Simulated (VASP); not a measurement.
# Al2O3 (Corundum): NMR shieldings, part 4 of 5

Aim: NMR shielding tensors and field gradients of Al2O3 (Corundum). The cell has space group R-3c. The start is a cell from a database of measured crystal structures.

VASP 6.6.1, plane waves and PAW; the level of theory is named at each step.

So far. Step 2 (Ground state): The cell has a gap of 6.21 eV on this mesh and a pressure of +7.2 GPa, which holds the misfit of the given cell and coordinates with this functional, and any error of cutoff, mesh and data sets.

**4. Cell stretched**

Level of this step: chemical shifts by linear response (GIPAW), PBE; plane waves and PAW (Al, O) (VASP).

A changed volume shows how shieldings follow the bond lengths.

INCAR

```
SYSTEM = Al2O3
PREC = Accurate
ENCUT = 560
EDIFF = 1E-09
NELM = 100
ISMEAR = 0
SIGMA = 0.01
LREAL = .FALSE.
ALGO = Normal
GGA = PE
NBANDS = 34
LWAVE = .FALSE.
LCHARG = .FALSE.
KPAR = 4
LCHIMAG = .TRUE.
LEFG = .TRUE.
DQ = 0.001
ICHIBARE = 1
LNMR_SYM_RED = .TRUE.
```

POSCAR

```
Al2O3
1.0
    2.4115726709      1.3923221307      4.3888714495
   -2.4115726709      1.3923221307      4.3888714495
    0.0000000000     -2.7846442615      4.3888714495
Al O
4 6
Direct
    0.3521600000      0.3521600000      0.3521600000
    0.1478400000      0.1478400000      0.1478400000
    0.6478400000      0.6478400000      0.6478400000
    0.8521600000      0.8521600000      0.8521600000
    0.5566800000      0.9433200000      0.2500000000
    0.2500000000      0.5566800000      0.9433200000
    0.9433200000      0.2500000000      0.5566800000
    0.4433200000      0.0566800000      0.7500000000
    0.7500000000      0.4433200000      0.0566800000
    0.0566800000      0.7500000000      0.4433200000
```

KPOINTS

```
Automatic mesh
0
Gamma
4 4 4
0 0 0
```

The projector-augmented-wave data sets are Al and O (PBE family, release 64).

Started as:

```bash
mpirun -np 4 vasp_std
```

What it wrote:

```text
[... set-up lines as in an earlier step ...]
 entering main loop
       N       E                     dE             d eps       ncg     rms          rms(c)
DAV:   1     0.245550443420E+03    0.24555E+03   -0.26124E+04   884   0.142E+03
DAV:   2    -0.682605687239E+02   -0.31381E+03   -0.30251E+03  1138   0.295E+02
DAV:   3    -0.826334840289E+02   -0.14373E+02   -0.14316E+02  1128   0.651E+01
DAV:   4    -0.827530499415E+02   -0.11957E+00   -0.11949E+00  1080   0.682E+00
DAV:   5    -0.827545421961E+02   -0.14923E-02   -0.14920E-02  1112   0.762E-01    0.173E+01
DAV:   6    -0.747507779291E+02    0.80038E+01   -0.29931E+01  1060   0.292E+01    0.589E+00
DAV:   7    -0.747909610466E+02   -0.40183E-01   -0.75791E-01  1088   0.451E+00    0.325E+00
DAV:   8    -0.748075891307E+02   -0.16628E-01   -0.84283E-02  1078   0.229E+00    0.673E-01
DAV:   9    -0.748118804299E+02   -0.42913E-02   -0.18715E-02  1128   0.758E-01    0.309E-01
DAV:  10    -0.748126004595E+02   -0.72003E-03   -0.92226E-04  1000   0.182E-01    0.727E-02
DAV:  11    -0.748125484607E+02    0.51999E-04   -0.41984E-04  1110   0.116E-01    0.224E-02
DAV:  12    -0.748125510822E+02   -0.26215E-05   -0.25479E-05  1040   0.301E-02    0.614E-03
DAV:  13    -0.748125504969E+02    0.58527E-06   -0.45311E-06  1118   0.117E-02    0.142E-03
DAV:  14    -0.748125503576E+02    0.13935E-06   -0.20180E-07  1006   0.276E-03    0.844E-04
DAV:  15    -0.748125504331E+02   -0.75512E-07   -0.21054E-08  1128   0.881E-04    0.297E-04
DAV:  16    -0.748125504702E+02   -0.37117E-07   -0.87304E-10   732   0.194E-04    0.135E-04
DAV:  17    -0.748125504726E+02   -0.24434E-08   -0.11546E-09   606   0.194E-04    0.296E-05
DAV:  18    -0.748125504717E+02    0.94860E-09   -0.16898E-10   556   0.753E-05
ion   1
     0.0000000    -0.0000000    -0.0000000    -0.3204181     0.0000000    -0.0000000
     0.0000349    -0.0000000    -0.0000000    -0.3204181     0.0000000    -0.0000000
     0.0000480    -0.0000000    -0.0000000    -0.3204181     0.0000000    -0.0000000
     0.0000661    -0.0000000    -0.0000000    -0.3204181     0.0000000    -0.0000000
     0.0000910    -0.0000000    -0.0000000    -0.3204181     0.0000000    -0.0000000

     0.0000000    -0.0000000    -0.0000000    -4.5721300     0.0000000    -0.0000000
     0.0000349    -0.0000000    -0.0000000    -4.5721239     0.0000000    -0.0000000
     0.0000480    -0.0000000    -0.0000000    -4.5721201     0.0000000    -0.0000000
     0.0000661    -0.0000000    -0.0000000    -4.5721137     0.0000000    -0.0000000
     0.0000910    -0.0000000    -0.0000000    -4.5721031     0.0000000    -0.0000000

ion   2
     0.0000000     0.0000000    -0.0000000    -0.3204181     0.0000000    -0.0000000
     0.0000349     0.0000000    -0.0000000    -0.3204181     0.0000000    -0.0000000
     0.0000480     0.0000000    -0.0000000    -0.3204181     0.0000000    -0.0000000
     0.0000661     0.0000000    -0.0000000    -0.3204181     0.0000000    -0.0000000
     0.0000910     0.0000000    -0.0000000    -0.3204181     0.0000000    -0.0000000

     0.0000000     0.0000000    -0.0000000    -4.5721300     0.0000000    -0.0000000
     0.0000349     0.0000000    -0.0000000    -4.5721239     0.0000000    -0.0000000
     0.0000480     0.0000000    -0.0000000    -4.5721201     0.0000000    -0.0000000
     0.0000661     0.0000000    -0.0000000    -4.5721137     0.0000000    -0.0000000
     0.0000910     0.0000000    -0.0000000    -4.5721031     0.0000000    -0.0000000

ion   3
     0.0000000    -0.0000000    -0.0000000    -0.3204181     0.0000000    -0.0000000
     0.0000349    -0.0000000    -0.0000000    -0.3204181     0.0000000    -0.0000000
     0.0000480    -0.0000000    -0.0000000    -0.3204181     0.0000000    -0.0000000
     0.0000661    -0.0000000    -0.0000000    -0.3204181     0.0000000    -0.0000000
     0.0000910    -0.0000000    -0.0000000    -0.3204181     0.0000000    -0.0000000

     0.0000000    -0.0000000    -0.0000000    -4.5721300     0.0000000    -0.0000000
     0.0000349    -0.0000000    -0.0000000    -4.5721239     0.0000000    -0.0000000
     0.0000480    -0.0000000    -0.0000000    -4.5721201     0.0000000    -0.0000000
     0.0000661    -0.0000000    -0.0000000    -4.5721137     0.0000000    -0.0000000
     0.0000910    -0.0000000    -0.0000000    -4.5721031     0.0000000    -0.0000000

ion   4
     0.0000000     0.0000000    -0.0000000    -0.3204181     0.0000000    -0.0000000
     0.0000349     0.0000000    -0.0000000    -0.3204181     0.0000000    -0.0000000
     0.0000480     0.0000000    -0.0000000    -0.3204181     0.0000000    -0.0000000
     0.0000661     0.0000000    -0.0000000    -0.3204181     0.0000000    -0.0000000
     0.0000910     0.0000000    -0.0000000    -0.3204181     0.0000000    -0.0000000

     0.0000000     0.0000000    -0.0000000    -4.5721300     0.0000000    -0.0000000
     0.0000349     0.0000000    -0.0000000    -4.5721239     0.0000000    -0.0000000
     0.0000480     0.0000000    -0.0000000    -4.5721201     0.0000000    -0.0000000
     0.0000661     0.0000000    -0.0000000    -4.5721137     0.0000000    -0.0000000
     0.0000910     0.0000000    -0.0000000    -4.5721031     0.0000000    -0.0000000

ion   5
     0.0000000    -0.0000000     8.7835133     0.7143024     0.0000000    -2.2598430
     0.0000293    -0.0000000     8.7835132     0.7143024     0.0000000    -2.2598429
     0.0000403    -0.0000000     8.7835131     0.7143023     0.0000000    -2.2598429
     0.0000555    -0.0000000     8.7835130     0.7143023     0.0000000    -2.2598429
     0.0000765    -0.0000000     8.7835128     0.7143023     0.0000000    -2.2598428

     0.0000000    -0.0000000    29.5845115     2.5954649     0.0000000    -7.0714012
     0.0000293    -0.0000000    29.5845036     2.5954642     0.0000000    -7.0713994
     0.0000403    -0.0000000    29.5844983     2.5954637     0.0000000    -7.0713982
     0.0000555    -0.0000000    29.5844893     2.5954629     0.0000000    -7.0713961
     0.0000765    -0.0000000    29.5844742     2.5954615     0.0000000    -7.0713926

ion   6
     0.0000000     1.9570814    -4.3917566     0.7143024    -7.6067456     1.1299215
     0.0000293     1.9570814    -4.3917566     0.7143024    -7.6067456     1.1299215
     0.0000403     1.9570814    -4.3917566     0.7143023    -7.6067455     1.1299215
     0.0000555     1.9570814    -4.3917565     0.7143023    -7.6067454     1.1299214
     0.0000765     1.9570813    -4.3917564     0.7143023    -7.6067452     1.1299214

     0.0000000     6.1240131   -14.7922558     2.5954649   -25.6209385     3.5357006
     0.0000293     6.1240115   -14.7922518     2.5954642   -25.6209317     3.5356997
[...]
N       E                     dE             d eps       ncg     rms
RMM:   1    -0.159073147284E+03   -0.15907E+03   -0.22471E+02  2822   0.545E+01
RMM:   2    -0.163022256521E+03   -0.39491E+01   -0.77449E+00  3131   0.835E+00
RMM:   3    -0.163246493623E+03   -0.22424E+00   -0.18822E-01  3141   0.140E+00
RMM:   4    -0.163254628981E+03   -0.81354E-02   -0.15697E-02  3149   0.329E-01
RMM:   5    -0.163255365124E+03   -0.73614E-03   -0.93630E-04  3155   0.794E-02
RMM:   6    -0.163255414037E+03   -0.48913E-04   -0.10237E-04  3163   0.218E-02
RMM:   7    -0.163255419477E+03   -0.54394E-05   -0.69430E-06  3138   0.574E-03
RMM:   8    -0.163255419867E+03   -0.39025E-06   -0.82016E-07  2656   0.168E-03
RMM:   9    -0.163255419918E+03   -0.50922E-07   -0.65811E-08  2147   0.493E-04
RMM:  10    -0.163255419922E+03   -0.39286E-08   -0.92089E-09  1910   0.173E-04
RMM:  11    -0.163255419922E+03   -0.41700E-09   -0.49972E-10  1612   0.762E-05
BDIR= 3  IDIR= 1  IQ=  0
DAV:   1    -0.518140944067E+02   -0.51814E+02   -0.13690E-11   996   0.229E-05
DAV:   2    -0.518140944066E+02    0.98353E-10   -0.68515E-14   980   0.839E-06
       N       E                     dE             d eps       ncg     rms
RMM:   1    -0.159068859362E+03   -0.15907E+03   -0.22469E+02  2820   0.545E+01
RMM:   2    -0.163019177201E+03   -0.39503E+01   -0.77503E+00  3131   0.835E+00
RMM:   3    -0.163243646551E+03   -0.22447E+00   -0.18825E-01  3141   0.140E+00
RMM:   4    -0.163251780152E+03   -0.81336E-02   -0.15697E-02  3148   0.329E-01
RMM:   5    -0.163252516558E+03   -0.73641E-03   -0.93588E-04  3145   0.794E-02
RMM:   6    -0.163252565397E+03   -0.48840E-04   -0.10220E-04  3150   0.218E-02
RMM:   7    -0.163252570829E+03   -0.54316E-05   -0.69233E-06  3126   0.573E-03
RMM:   8    -0.163252571218E+03   -0.38854E-06   -0.81689E-07  2643   0.168E-03
RMM:   9    -0.163252571268E+03   -0.50612E-07   -0.65090E-08  2129   0.491E-04
RMM:  10    -0.163252571272E+03   -0.39001E-08   -0.91310E-09  1897   0.173E-04
RMM:  11    -0.163252571273E+03   -0.41598E-09   -0.49825E-10  1603   0.762E-05
BDIR= 3  IDIR= 1  IQ=  1
DAV:   1    -0.518129853262E+02   -0.51813E+02   -0.40688E-02  1776   0.999E-01
DAV:   2    -0.518131824578E+02   -0.19713E-03   -0.19713E-03  2080   0.231E-01
DAV:   3    -0.518131834895E+02   -0.10317E-05   -0.10318E-05  1964   0.178E-02
DAV:   4    -0.518131835069E+02   -0.17398E-07   -0.17333E-07  2070   0.250E-03
DAV:   5    -0.518131835073E+02   -0.36736E-09   -0.42237E-09  1828   0.389E-04
       N       E                     dE             d eps       ncg     rms
RMM:   1    -0.159064004394E+03   -0.15906E+03   -0.22464E+02  2820   0.544E+01
RMM:   2    -0.163015055682E+03   -0.39511E+01   -0.77545E+00  3131   0.835E+00
RMM:   3    -0.163239764604E+03   -0.22471E+00   -0.18834E-01  3141   0.140E+00
RMM:   4    -0.163247904619E+03   -0.81400E-02   -0.15712E-02  3149   0.330E-01
RMM:   5    -0.163248642670E+03   -0.73805E-03   -0.93755E-04  3155   0.795E-02
RMM:   6    -0.163248691403E+03   -0.48733E-04   -0.10045E-04  3164   0.219E-02
RMM:   7    -0.163248697025E+03   -0.56221E-05   -0.71926E-06  3138   0.583E-03
RMM:   8    -0.163248697433E+03   -0.40825E-06   -0.88363E-07  2658   0.172E-03
RMM:   9    -0.163248697485E+03   -0.51292E-07   -0.65477E-08  2145   0.493E-04
RMM:  10    -0.163248697489E+03   -0.38943E-08   -0.91063E-09  1909   0.173E-04
RMM:  11    -0.163248697489E+03   -0.41871E-09   -0.49819E-10  1612   0.761E-05
BDIR= 3  IDIR= 2  IQ= -1
DAV:   1    -0.518150906836E+02   -0.51815E+02   -0.40695E-02  1818   0.999E-01
DAV:   2    -0.518152878512E+02   -0.19717E-03   -0.19717E-03  2040   0.231E-01
DAV:   3    -0.518152888913E+02   -0.10402E-05   -0.10401E-05  1970   0.178E-02
DAV:   4    -0.518152889088E+02   -0.17484E-07   -0.17563E-07  2064   0.251E-03
DAV:   5    -0.518152889093E+02   -0.50018E-09   -0.43129E-09  1826   0.389E-04
       N       E                     dE             d eps       ncg     rms
RMM:   1    -0.159055640629E+03   -0.15906E+03   -0.22466E+02  2814   0.544E+01
RMM:   2    -0.162999634301E+03   -0.39440E+01   -0.77778E+00  3118   0.835E+00
RMM:   3    -0.163223196956E+03   -0.22356E+00   -0.18837E-01  3130   0.140E+00
RMM:   4    -0.163231538309E+03   -0.83414E-02   -0.15879E-02  3141   0.332E-01
RMM:   5    -0.163232311914E+03   -0.77360E-03   -0.99731E-04  3145   0.809E-02
RMM:   6    -0.163232366649E+03   -0.54735E-04   -0.11492E-04  3160   0.225E-02
RMM:   7    -0.163232372629E+03   -0.59806E-05   -0.76782E-06  3132   0.590E-03
RMM:   8    -0.163232373061E+03   -0.43209E-06   -0.91750E-07  2655   0.172E-03
RMM:   9    -0.163232373115E+03   -0.53238E-07   -0.70187E-08  2139   0.487E-04
RMM:  10    -0.163232373119E+03   -0.43058E-08   -0.99830E-09  1895   0.172E-04
RMM:  11    -0.163232373119E+03   -0.45083E-09   -0.54518E-10  1605   0.763E-05
BDIR= 3  IDIR= 2  IQ=  0
DAV:   1    -0.518140944066E+02   -0.51814E+02   -0.13790E-11   996   0.229E-05
DAV:   2    -0.518140944067E+02   -0.59664E-10   -0.52115E-13   980   0.839E-06
       N       E                     dE             d eps       ncg     rms
RMM:   1    -0.159074790849E+03   -0.15907E+03   -0.22474E+02  2815   0.544E+01
RMM:   2    -0.163020159593E+03   -0.39454E+01   -0.77762E+00  3118   0.835E+00
RMM:   3    -0.163243427015E+03   -0.22327E+00   -0.18803E-01  3130   0.140E+00
RMM:   4    -0.163251741237E+03   -0.83142E-02   -0.15832E-02  3141   0.332E-01
RMM:   5    -0.163252510594E+03   -0.76936E-03   -0.99117E-04  3136   0.808E-02
RMM:   6    -0.163252564871E+03   -0.54276E-04   -0.11394E-04  3146   0.225E-02
RMM:   7    -0.163252570782E+03   -0.59116E-05   -0.75184E-06  3121   0.588E-03
RMM:   8    -0.163252571215E+03   -0.43216E-06   -0.91571E-07  2641   0.173E-03
RMM:   9    -0.163252571268E+03   -0.53814E-07   -0.71354E-08  2121   0.495E-04
RMM:  10    -0.163252571273E+03   -0.44154E-08   -0.10231E-08  1880   0.175E-04
RMM:  11    -0.163252571273E+03   -0.45765E-09   -0.55997E-10  1588   0.767E-05
BDIR= 3  IDIR= 2  IQ=  1
DAV:   1    -0.518127027142E+02   -0.51813E+02   -0.40689E-02  1824   0.999E-01
DAV:   2    -0.518128998075E+02   -0.19709E-03   -0.19709E-03  2048   0.231E-01
DAV:   3    -0.518129008492E+02   -0.10417E-05   -0.10415E-05  1964   0.178E-02
DAV:   4    -0.518129008667E+02   -0.17544E-07   -0.17579E-07  2072   0.251E-03
DAV:   5    -0.518129008671E+02   -0.39599E-09   -0.43085E-09  1830   0.389E-04
       N       E                     dE             d eps       ncg     rms
RMM:   1    -0.159093162282E+03   -0.15909E+03   -0.22483E+02  2815   0.544E+01
RMM:   2    -0.163039700633E+03   -0.39465E+01   -0.77731E+00  3118   0.835E+00
RMM:   3    -0.163262627800E+03   -0.22293E+00   -0.18768E-01  3130   0.140E+00
RMM:   4    -0.163270918081E+03   -0.82903E-02   -0.15789E-02  3141   0.332E-01
RMM:   5    -0.163271683830E+03   -0.76575E-03   -0.98615E-04  3145   0.806E-02
RMM:   6    -0.163271737750E+03   -0.53920E-04   -0.11313E-04  3161   0.224E-02
RMM:   7    -0.163271743615E+03   -0.58655E-05   -0.74607E-06  3133   0.586E-03
RMM:   8    -0.163271744045E+03   -0.42997E-06   -0.92401E-07  2657   0.172E-03
RMM:   9    -0.163271744097E+03   -0.51642E-07   -0.69038E-08  2141   0.488E-04
RMM:  10    -0.163271744101E+03   -0.42061E-08   -0.91934E-09  1896   0.173E-04
RMM:  11    -0.163271744102E+03   -0.49752E-09   -0.63338E-10  1612   0.780E-05
       N       E                     dE             d eps       ncg     rms
RLQ:   1    -0.208800054688E+01   -0.20880E+01   -0.33476E+00  2401   0.618E+00
RLQ:   2    -0.216534550545E+01   -0.77345E-01   -0.12301E-01  3065   0.110E+00
RLQ:   3    -0.216850605046E+01   -0.31605E-02   -0.38137E-03  3074   0.169E-01
RLQ:   4    -0.216862997381E+01   -0.12392E-03   -0.20019E-04  3110   0.350E-02
RLQ:   5    -0.216863863379E+01   -0.86600E-05   -0.13505E-05  2848   0.811E-03
RLQ:   6    -0.216863919219E+01   -0.55840E-06   -0.11122E-06  2665   0.205E-03
RLQ:   7    -0.216863924927E+01   -0.57079E-07   -0.83421E-08  2248   0.543E-04
RLQ:   8    -0.216863925330E+01   -0.40326E-08   -0.99836E-09  1916   0.169E-04
RLQ:   9    -0.216863925359E+01   -0.28976E-09   -0.39007E-10  1571   0.695E-05
```

Wall time 5.5 min (4 MPI ranks of Intel Xeon 6975P-C (Granite Rapids), shared host); peak memory 2 GiB; 22 min of CPU time.

(Part 4 of 5 ends here.)

[Lines on the potential files, build, host, timing and source positions are cut from VASP's logs without a mark.]

[Logs are printed without paths, hosts, clocks, repeated set-up lines and the standing remarks that a program may print on its own settings, such as how far it seeks lower states.]

[Hosts, paths, dates, database ids (printed as entryN), source tags and the programs' standing remarks are cut or masked in the printed files.]
